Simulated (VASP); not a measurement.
```
CELL_PARAMETERS angstrom
      0.00000     3.00719     3.00719
      3.00719     0.00000     3.00719
      3.00719     3.00719     0.00000
ATOMIC_POSITIONS crystal
  Hg 0.00000 0.00000 0.00000
  S  0.25000 0.25000 0.25000
```

The numbers are results of rev-vdW-DF2, VASP's PBE PAW potentials (set 64) (plane waves; VASP), not measurements. Numerical set-up: 520 eV cut-off, 11×11×11 Γ-centred mesh, first-order Methfessel-Paxton smearing of 0.10 eV, potentials Hg S.

Question: Give the stress tensor in GPa (positive for a compressed cell).

Answer: 
```
-1.52   0.00   0.00
 0.00  -1.52   0.00
 0.00   0.00  -1.52
```
The pressure is its mean diagonal, -1.52 GPa.

The compound is HgS in the zinc blende structure, metacinnabar; cinnabar is the stable form. This cell is one point of a volume scan, at 1.03 of the reference volume.
